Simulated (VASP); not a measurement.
All values below come from PBE GGA with D3 dispersion (zero damping), VASP's PBE PAW potentials (set 64) (plane waves; VASP 6.6.1).

Input for VASP

POSCAR:
```
TlCl
1
    4.0147434143     0.0000000000     0.0000000000
    0.0000000000     4.0147434143     0.0000000000
    0.0000000000     0.0000000000     4.0147434143
Tl Cl
1 1
Direct
  0.0000000000   0.0000000000   0.0000000000
  0.5000000000   0.5000000000   0.5000000000
```

INCAR:
```
# general
SYSTEM  = TlCl
PREC    = Accurate
ENCUT   = 520
LREAL   = .FALSE.
LASPH   = .TRUE.

# electronic loop
EDIFF   = 1E-7
NELM    = 100
ALGO    = Normal
LMAXMIX = 4

# smearing
ISMEAR  = 0
SIGMA   = 0.05

# functional
GGA     = PE
IVDW    = 11

# ions
ISIF    = 2

# output
LWAVE   = .FALSE.
LCHARG  = .FALSE.
```

### KPOINTS
```
kpoints
0
gamma
7 7 7
```

POTCAR, in this order: Tl_d Cl (PBE.64 set). Program: vasp_std.

What VASP printed:

OSZICAR:
```
       N       E                     dE             d eps       ncg     rms          rms(c)
DAV:   1     0.103352878039E+03    0.10335E+03   -0.99036E+03   568   0.123E+03
DAV:   2    -0.180365325172E+01   -0.10516E+03   -0.10254E+03   686   0.256E+02
DAV:   3    -0.648769738328E+01   -0.46840E+01   -0.46734E+01   602   0.482E+01
DAV:   4    -0.652429019602E+01   -0.36593E-01   -0.36590E-01   698   0.515E+00
DAV:   5    -0.652481350057E+01   -0.52330E-03   -0.52330E-03   656   0.600E-01    0.281E+00
DAV:   6    -0.603024312029E+01    0.49457E+00   -0.96448E-01   650   0.548E+00    0.185E+00
DAV:   7    -0.598954957783E+01    0.40694E-01   -0.21302E-01   584   0.223E+00    0.120E+00
DAV:   8    -0.598788994559E+01    0.16596E-02   -0.34965E-02   626   0.133E+00    0.240E-01
DAV:   9    -0.598705860144E+01    0.83134E-03   -0.48473E-03   662   0.350E-01    0.134E-01
DAV:  10    -0.598741166301E+01   -0.35306E-03   -0.76465E-04   584   0.162E-01    0.454E-02
DAV:  11    -0.598740966303E+01    0.20000E-05   -0.26062E-05   828   0.376E-02    0.118E-02
DAV:  12    -0.598741108293E+01   -0.14199E-05   -0.28096E-06   596   0.142E-02    0.196E-03
DAV:  13    -0.598741105438E+01    0.28551E-07   -0.61351E-07   656   0.449E-03
   1 F= -.64621767E+01 E0= -.64621767E+01  d E =-.256571E-15
```

File OUTCAR:
```
------------------------ aborting loop because EDIFF is reached ----------------------------------------
 Edisp (eV)   -0.47477
  FORCE on cell =-STRESS in cart. coord.  units (eV):
  Direction    XX          YY          ZZ          XY          YZ          ZX
  --------------------------------------------------------------------------------------
  Total       0.20782     0.20782     0.20782     0.00000     0.00000    -0.00000
  in kB       5.14548     5.14548     5.14548     0.00000     0.00000    -0.00000
  external pressure =        5.15 kB  Pullay stress =        0.00 kB
  volume of cell :       64.71
      direct lattice vectors                 reciprocal lattice vectors
     4.014743414  0.000000000  0.000000000     0.249081921  0.000000000  0.000000000
     0.000000000  4.014743414  0.000000000     0.000000000  0.249081921  0.000000000
     0.000000000  0.000000000  4.014743414     0.000000000  0.000000000  0.249081921
  FREE ENERGIE OF THE ION-ELECTRON SYSTEM (eV)
  ---------------------------------------------------
  free  energy   TOTEN  =        -6.4621767204 eV

  energy  without entropy=       -6.4621767204  energy(sigma->0) =       -6.46217672
```
(Selected blocks of OUTCAR.)

The compound is TlCl in the CsCl type structure. This cell is one point of a volume scan, at 0.94 of the reference volume.
